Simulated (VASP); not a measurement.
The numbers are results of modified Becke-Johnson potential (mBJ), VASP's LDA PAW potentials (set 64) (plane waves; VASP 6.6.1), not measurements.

A VASP calculation is set up with these files.

**INCAR**
```
ALGO=Normal
EDIFF=1E-6
ENCUT=520
ISIF=0
ISMEAR=0
LASPH=.TRUE.
LCHARG=.FALSE.
LMIXTAU=.TRUE.
LORBIT=11
LREAL=.FALSE.
LWAVE=.FALSE.
METAGGA=MBJ
NELM=200
PREC=Accurate
SIGMA=0.05
SYSTEM=C
```

### POSCAR
```
C
1
    3.4647798541     0.0000000000     0.0000000000
    0.0000000000     2.4504371273     0.0000000000
    0.0000000000     0.0000000000     2.5070324424
C
4
Direct
  0.0005123545   0.0000000000   0.0000000000
  0.2494876455   0.0000000000   0.5000000000
  0.5005123545   0.5000000000   0.5000000000
  0.7494876455   0.5000000000   0.0000000000
```

### KPOINTS_OPT
```
k-points along high-symmetry lines
15
Line-mode
Reciprocal
  0.000000   0.000000   0.000000 ! GAMMA
  0.500000   0.500000   0.000000 ! S

  0.000000   0.000000   0.000000 ! GAMMA
  0.000000   0.000000   0.500000 ! Z

  0.000000   0.000000   0.000000 ! GAMMA
  0.500000   0.000000   0.000000 ! X

  0.000000   0.000000   0.000000 ! GAMMA
  0.000000   0.500000   0.000000 ! Y

  0.000000   0.000000   0.000000 ! GAMMA
  0.500000   0.000000   0.500000 ! U

  0.000000   0.000000   0.000000 ! GAMMA
  0.000000   0.500000   0.500000 ! T

  0.500000   0.500000   0.000000 ! S
  0.500000   0.500000   0.500000 ! R

  0.000000   0.000000   0.500000 ! Z
  0.500000   0.500000   0.500000 ! R
```

### KPOINTS
```
Automatic mesh
0
Gamma
6 9 9
0 0 0
```

POTCAR, in this order: C (LDA.64 set). Program: vasp_std. Read from the step before: WAVECAR.

What VASP printed:

File OUTCAR:
```
 ion  position               nearest neighbor table
   1  0.001  0.000  0.000-   4 1.50   4 1.50   2 1.52   2 1.52
   2  0.249  0.000  0.500-   3 1.50   3 1.50   1 1.52   1 1.52
   3  0.501  0.500  0.500-   2 1.50   2 1.50   4 1.52   4 1.52
   4  0.749  0.500  0.000-   1 1.50   1 1.50   3 1.52   3 1.52
  LATTYP: Found a simple orthorhombic cell.
 ALAT       =     2.4504371273
 B/A-ratio  =     1.0230960078
 C/A-ratio  =     1.4139435840
 Subroutine PRICEL returns following result:
  LATTYP: Found a body centered orthorhombic cell.
 ALAT       =     2.4504371273
 B/A-ratio  =     1.0230960078
 C/A-ratio  =     1.4139435840
 Subroutine GETGRP returns: Found  8 space group operations
The static configuration has the point symmetry C_2v.
 The point group associated with its full space group is D_2h.
The dynamic configuration has the point symmetry C_2v.
 Subroutine INISYM returns: Found  8 space group operations
 Subroutine IBZKPT returns following result:
 Found    100 irreducible k-points:

 Following reciprocal coordinates:
            Coordinates               Weight
  0.000000  0.000000  0.000000      1.000000
...
```

File OSZICAR:
```
       N       E                     dE             d eps       ncg     rms          rms(c)
DAV:   1    -0.410704509994E+02   -0.41070E+02   -0.26839E+00  2400   0.185E+01    0.165E+00
DAV:   2    -0.416646455713E+02   -0.59419E+00   -0.39815E+00  2460   0.240E+01    0.417E+00
DAV:   3    -0.423396000126E+02   -0.67495E+00   -0.97643E-02  2972   0.342E+00    0.536E+00
DAV:   4    -0.403061459269E+02    0.20335E+01   -0.10824E-01  2412   0.376E+00    0.228E+00
DAV:   5    -0.399235726315E+02    0.38257E+00   -0.37578E-02  2592   0.225E+00    0.164E+00
DAV:   6    -0.392948642356E+02    0.62871E+00   -0.21382E-02  2420   0.166E+00    0.330E-01
DAV:   7    -0.390417900689E+02    0.25307E+00   -0.75647E-03  2632   0.947E-01    0.103E-01
DAV:   8    -0.388851573174E+02    0.15663E+00   -0.35210E-03  2620   0.651E-01    0.124E-01
DAV:   9    -0.390154870852E+02   -0.13033E+00   -0.48927E-04  2868   0.277E-01    0.526E-02
DAV:  10    -0.389713197178E+02    0.44167E-01   -0.31005E-04  2476   0.203E-01    0.526E-02
DAV:  11    -0.389864663798E+02   -0.15147E-01   -0.13894E-04  2536   0.133E-01    0.946E-03
DAV:  12    -0.389856031349E+02    0.86324E-03   -0.69875E-06  2840   0.303E-02    0.192E-02
DAV:  13    -0.389951009834E+02   -0.94978E-02   -0.17525E-06  1808   0.176E-02    0.791E-03
DAV:  14    -0.389954754064E+02   -0.37442E-03   -0.23600E-06  1980   0.186E-02    0.923E-03
DAV:  15    -0.389974325565E+02   -0.19572E-02   -0.15167E-07  1388   0.448E-03    0.517E-03
DAV:  16    -0.389991935329E+02   -0.17610E-02   -0.15162E-07  1332   0.460E-03    0.122E-03
DAV:  17    -0.390001587544E+02   -0.96522E-03   -0.63697E-08  1328   0.302E-03    0.463E-04
DAV:  18    -0.390000355824E+02    0.12317E-03   -0.36202E-08  1272   0.229E-03    0.227E-04
DAV:  19    -0.390000338214E+02    0.17610E-05   -0.14998E-09  1296   0.432E-04    0.249E-04
DAV:  20    -0.390000819445E+02   -0.48123E-04   -0.23244E-10  1240   0.193E-04    0.140E-04
DAV:  21    -0.390000994572E+02   -0.17513E-04   -0.27284E-10  1284   0.189E-04    0.123E-04
DAV:  22    -0.390001404291E+02   -0.40972E-04   -0.62291E-11  1264   0.812E-05    0.409E-05
DAV:  23    -0.390001444415E+02   -0.40124E-05   -0.45935E-11  1284   0.836E-05    0.407E-05
DAV:  24    -0.390001558431E+02   -0.11402E-04   -0.30115E-12  1264   0.188E-05    0.162E-05
DAV:  25    -0.390001622443E+02   -0.64012E-05   -0.20344E-12  1284   0.154E-05    0.175E-06
DAV:  26    -0.390001628965E+02   -0.65215E-06   -0.64696E-13  1260   0.105E-05
   1 F= -.39000163E+02 E0= -.39000163E+02  d E =-.317140E-20
       N       E                     dE             ncg
       N       E                     dE             ncg
```

### OUTCAR
```
------------------------ aborting loop because EDIFF is reached ----------------------------------------
  volume of cell :       21.29
      direct lattice vectors                 reciprocal lattice vectors
     3.464779854  0.000000000  0.000000000     0.288618626  0.000000000  0.000000000
     0.000000000  2.450437127  0.000000000     0.000000000  0.408090454  0.000000000
     0.000000000  0.000000000  2.507032442     0.000000000  0.000000000  0.398877965
 POSITION                                       TOTAL-FORCE (eV/Angst)
 -----------------------------------------------------------------------------------
      0.00178      0.00000      0.00000        -0.239467     -0.000000      0.000000
      0.86442      0.00000      1.25352         0.239467      0.000000      0.000000
      1.73417      1.22522      1.25352        -0.239467      0.000000      0.000000
      2.59681      1.22522      0.00000         0.239467      0.000000      0.000000
 -----------------------------------------------------------------------------------
    total drift:                               -0.000000     -0.000000     -0.000000
  FREE ENERGIE OF THE ION-ELECTRON SYSTEM (eV)
  ---------------------------------------------------
  free  energy   TOTEN  =       -39.0001628965 eV

  energy  without entropy=      -39.0001628965  energy(sigma->0) =      -39.00016290

     CMBJ =    1.0000

     CMBJA=   -0.0120

     CMBJB=    1.0230

     CMBJE=    0.5000

    CMBJ =    1.2780

 total charge

# of ion       s       p       d       tot
------------------------------------------
    1        0.894   1.808   0.000   2.701
    2        0.894   1.808   0.000   2.701
    3        0.894   1.808   0.000   2.701
    4        0.894   1.808   0.000   2.701
--------------------------------------------------
tot          3.574   7.232   0.000  10.806
```
(Selected blocks of OUTCAR.)

### OUTCAR
```
 val. band max:       10.7549786293   @ k =   0.0000   0.0000   0.0000

 cond. band min:      15.4685511753   @ k =   0.1667   0.0000   0.0000


 Fermi energy:        11.0609435332

 k-point     1 :       0.0000    0.0000    0.0000
  band No.  band energies     occupation
      1     -11.9753      2.00000
      2      -2.8474      2.00000
      3      -2.5814      2.00000
      4       3.7504      2.00000
      5       4.2615      2.00000
      6      10.5067      2.00000
      7      10.6323      2.00000
      8      10.7550      2.00000
      9      15.6737      0.00000
     10      16.6111      0.00000
     11      17.1729      0.00000
     12      17.3107      0.00000

 k-point     2 :       0.1667    0.0000    0.0000
  band No.  band energies     occupation
      1     -11.7024      2.00000
      2      -5.3956      2.00000
      3       0.2134      2.00000
      4       4.0205      2.00000
      5       4.5237      2.00000
      6       9.5517      2.00000
      7       9.7825      2.00000
      8      10.1094      2.00000
      9      15.4686      0.00000
     10      17.0756      0.00000
     11      17.4867      0.00000
     12      18.4091      0.00000

 k-point     3 :       0.3333    0.0000    0.0000
  band No.  band energies     occupation
      1     -10.8872      2.00000
      2      -7.6962      2.00000
      3       3.1933      2.00000
      4       4.8176      2.00000
      5       5.2968      2.00000
      6       7.7733      2.00000
      7       8.1296      2.00000
      8       8.3988      2.00000
      9      15.5063      0.00000
     10      16.5106      0.00000
     11      19.4515      0.00000
     12      21.0104      0.00000

 k-point     4 :       0.5000    0.0000    0.0000
  band No.  band energies     occupation
      1      -9.5430      2.00000
      2      -9.5430      2.00000
      3       6.0006      2.00000
      4       6.0006      2.00000
      5       6.1014      2.00000
      6       6.1014      2.00000
...
```

mBJ is a potential without an energy functional, so only the levels count.

The compound is C in the diamond structure. This cell is bulk without vacuum, strained as a (110) film would be: -2 % along both in-plane axes, a and b. It holds two primitive cells, so its bands are folded and its k-points aren't those of diamond's primitive zone.
